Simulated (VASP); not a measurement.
Consider the following.

```
CsI
1.0
    4.52340     0.00000     0.00000
    0.00000     4.52340     0.00000
    0.00000     0.00000     4.52340
Cs I
1 1
Cartesian
  0.00000   0.00000   0.00000
  2.26170   2.26170   2.26170
```

Calculation: vdW-DF-cx, VASP's PBE PAW potentials (set 64) (plane waves; VASP 6.6.1). Numerical set-up: 520 eV cut-off, 7×7×7 Γ-centred mesh, tetrahedra with Blöchl corrections, potentials Cs_sv I.

Unless said otherwise, spin-orbit coupling is left out, though it shifts the bands of the heavy elements here.

Tabulate the total density of states (states/eV per cell) against energy (eV; zero at the valence-band maximum or, without a gap, the Fermi level).

```
E (eV) | DOS (states/eV)
    -9.97 |  0.00
    -9.25 |  0.00
    -8.53 |  0.00
    -7.81 |  0.00
    -7.09 | ############################## 11.0
    -6.37 |  0.00
    -5.65 |  0.00
    -4.93 |  0.00
    -4.21 |  0.00
    -3.49 |  0.00
    -2.77 |  0.00
    -2.05 |  0.00
    -1.33 | #### 1.35
    -0.49 | ########## 3.61
     0.23 |  0.00
     0.95 |  0.00
     1.67 |  0.00
     2.39 |  0.00
     3.11 |  0.00
     3.83 |  0.00
     4.55 | ## 0.61
     5.27 | ########## 3.79
     5.99 | ###### 2.27
     6.71 | ##### 1.75
     7.43 | ## 0.91
```
The rows are samples of the curve at single energies, not averages over intervals: narrow bands can be missed or overweighted, and the rows don't sum to electron counts.

Within 2 eV below the valence-band maximum the largest weight inside VASP's projection spheres is I p.

The compound is CsI in the CsCl type structure. It was relaxed first.
